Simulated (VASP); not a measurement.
Method: r2SCAN meta-GGA, VASP's PBE PAW potentials (set 64) (plane waves; VASP).

VASP input:

**INCAR**
```
# general
SYSTEM =Ni
PREC   =Accurate
ENCUT  =400
LREAL  =.FALSE.   # projection in real space or not
LASPH  =.TRUE.   # aspherical one-centre terms

# electronic loop
EDIFF  =1E-6
NELM   =100   # most electronic steps
ALGO   =Normal   # blocked Davidson
LMAXMIX=4
LMIXTAU=.TRUE.

# smearing
ISMEAR =1
SIGMA  =0.1   # width (eV)

# functional
METAGGA=R2SCAN

# spin
ISPIN  =2   # spin-polarised
MAGMOM =2.0

# ions
IBRION =2
NSW    =60   # most ionic steps
ISIF   =3
EDIFFG =-0.01   # ionic stop

# output
LWAVE  =.FALSE.
LCHARG =.FALSE.
LORBIT =10
```

KPOINTS:
```
Automatic
0
G
  14 14 14
```

File POSCAR:
```
Ni
1
    2.3028310000     0.0000000000     0.0000000000
    0.0000000000     2.3028310000     0.0000000000
    0.0000000000     0.0000000000     2.3028310000
Ni
1
Direct
  0.0000000000   0.0000000000   0.0000000000
```

POTCAR, in this order: Ni (PBE.64 set). Program: vasp_std.

The resulting files:

### OUTCAR
```
 ion  position               nearest neighbor table
   1  0.000  0.000  0.000-
  LATTYP: Found a simple cubic cell.
 ALAT       =     2.3028310000
 Subroutine PRICEL returns:
 Original cell was already a primitive cell.
 Subroutine GETGRP returns: Found 48 space group operations
The static configuration has the point symmetry O_h .
The dynamic configuration has the point symmetry O_h .
The overall configuration has the point symmetry O_h .
 Subroutine INISYM returns: Found 48 space group operations
 Subroutine IBZKPT returns following result:
 Found    120 irreducible k-points:

 Following reciprocal coordinates:
            Coordinates               Weight
  0.000000  0.000000  0.000000      1.000000
  0.071429  0.000000  0.000000      6.000000
  0.142857  0.000000  0.000000      6.000000
  0.214286  0.000000  0.000000      6.000000
  0.285714  0.000000  0.000000      6.000000
  0.357143  0.000000  0.000000      6.000000
  0.428571  0.000000  0.000000      6.000000
  0.500000  0.000000  0.000000      3.000000
  0.071429  0.071429  0.000000     12.000000
...
```

OSZICAR:
```
       N       E                     dE             d eps       ncg     rms          rms(c)
DAV:   1     0.172110640794E+02    0.17211E+02   -0.43765E+03  4930   0.113E+03
DAV:   2    -0.125784983715E+02   -0.29790E+02   -0.28300E+02  4888   0.157E+02
DAV:   3    -0.132338191517E+02   -0.65532E+00   -0.65135E+00  5484   0.296E+01
DAV:   4    -0.132403324992E+02   -0.65133E-02   -0.65117E-02  5588   0.258E+00
DAV:   5    -0.132404997811E+02   -0.16728E-03   -0.16727E-03  5578   0.383E-01    0.102E+01
DAV:   6    -0.120326929219E+02    0.12078E+01   -0.23985E+01  5364   0.808E+01    0.103E+01
DAV:   7    -0.111642558718E+02    0.86844E+00   -0.66095E+00  5372   0.350E+01    0.186E+00
DAV:   8    -0.111816900990E+02   -0.17434E-01   -0.11528E-01  5146   0.465E+00    0.141E+00
DAV:   9    -0.111739756882E+02    0.77144E-02   -0.12781E-02  5188   0.159E+00    0.707E-01
DAV:  10    -0.111721558486E+02    0.18198E-02   -0.39924E-02  5624   0.255E+00    0.307E-01
DAV:  11    -0.111719689968E+02    0.18685E-03   -0.15901E-03  5540   0.573E-01    0.119E-01
DAV:  12    -0.111719666444E+02    0.23524E-05   -0.44293E-04  5278   0.302E-01    0.277E-02
DAV:  13    -0.111719687106E+02   -0.20662E-05   -0.33011E-05  5076   0.840E-02    0.108E-02
DAV:  14    -0.111719700860E+02   -0.13754E-05   -0.63204E-06  5160   0.334E-02    0.585E-03
DAV:  15    -0.111719694568E+02    0.62920E-06   -0.41755E-06  3292   0.314E-02
   1 F= -.11171969E+02 E0= -.11171761E+02  d E =-.111720E+02  mag=     0.8593
```

**OUTCAR**
```
------------------------ aborting loop because EDIFF is reached ----------------------------------------
  FORCE on cell =-STRESS in cart. coord.  units (eV):
  Direction    XX          YY          ZZ          XY          YZ          ZX
  --------------------------------------------------------------------------------------
  Total        0.0043254      0.0043254      0.0043254      0.0000000      0.0000000      0.0000000
  in kB        0.5674798      0.5674798      0.5674798      0.0000000      0.0000000      0.0000000
  external PRESSURE =       0.5674798 kB  Pullay stress =       0.0000000 kB
  volume of cell :       12.21
      direct lattice vectors                 reciprocal lattice vectors
     2.302831000  0.000000000  0.000000000     0.434248106  0.000000000  0.000000000
     0.000000000  2.302831000  0.000000000     0.000000000  0.434248106  0.000000000
     0.000000000  0.000000000  2.302831000     0.000000000  0.000000000  0.434248106
 POSITION                                       TOTAL-FORCE (eV/Angst)
 -----------------------------------------------------------------------------------
      0.00000      0.00000      0.00000         0.000000      0.000000      0.000000
 -----------------------------------------------------------------------------------
    total drift:                               -0.000000     -0.000000      0.000000
  FREE ENERGIE OF THE ION-ELECTRON SYSTEM (eV)
  ---------------------------------------------------
  free  energy   TOTEN  =       -11.1719694568 eV

  energy  without entropy=      -11.1713430601  energy(sigma->0) =      -11.17176066

 total charge

# of ion       s       p       d       tot
------------------------------------------
    1        0.538   0.425   8.367   9.330

 magnetization (x)

# of ion       s       p       d       tot
------------------------------------------
    1       -0.002  -0.001   0.870   0.867

 reached required accuracy - stopping structural energy minimisation
```
(Selected blocks of OUTCAR.)

OUTCAR:
```
 val. band max:        7.8184649796   @ k =   0.3571   0.1429   0.1429

 cond. band min:       7.8239945508   @ k =   0.4286   0.0714   0.0714


 Fermi energy:         7.8212108889

 spin component 1

 k-point     1 :       0.0000    0.0000    0.0000
  band No.  band energies     occupation
      1      -0.7236      1.00000
      2       3.5179      1.00000
      3       3.5179      1.00000
      4       6.9063      1.00000
      5       6.9063      1.00000
      6       6.9063      1.00000
      7      28.3841      0.00000
      8      28.3841      0.00000
      9      28.3841      0.00000
     10      32.0006      0.00000

 k-point     2 :       0.0714    0.0000    0.0000
  band No.  band energies     occupation
      1      -0.5637      1.00000
      2       3.5396      1.00000
      3       3.5910      1.00000
      4       6.8497      1.00000
      5       6.8497      1.00000
      6       6.9115      1.00000
      7      26.2675      0.00000
      8      28.5982      0.00000
      9      28.5982      0.00000
     10      32.0445      0.00000

 k-point     3 :       0.1429    0.0000    0.0000
  band No.  band energies     occupation
      1      -0.0959      1.00000
      2       3.5996      1.00000
      3       3.8041      1.00000
      4       6.6921      1.00000
      5       6.6921      1.00000
      6       6.9243      1.00000
      7      23.0437      0.00000
      8      29.2246      0.00000
      9      29.2246      0.00000
     10      32.1722      0.00000

 k-point     4 :       0.2143    0.0000    0.0000
  band No.  band energies     occupation
      1       0.6404      1.00000
      2       3.6873      1.00000
      3       4.1472      1.00000
      4       6.4713      1.00000
      5       6.4713      1.00000
      6       6.9430      1.00000
      7      19.8808      0.00000
      8      30.2275      0.00000
      9      30.2275      0.00000
     10      32.3865      0.00000
...
```

The structure was generated: Ni was put into the simple-cubic type (Pm-3m), which need not be its known phase. The starting cell already met the relaxation's stopping criterion at this level, so the run ended after one ionic step.
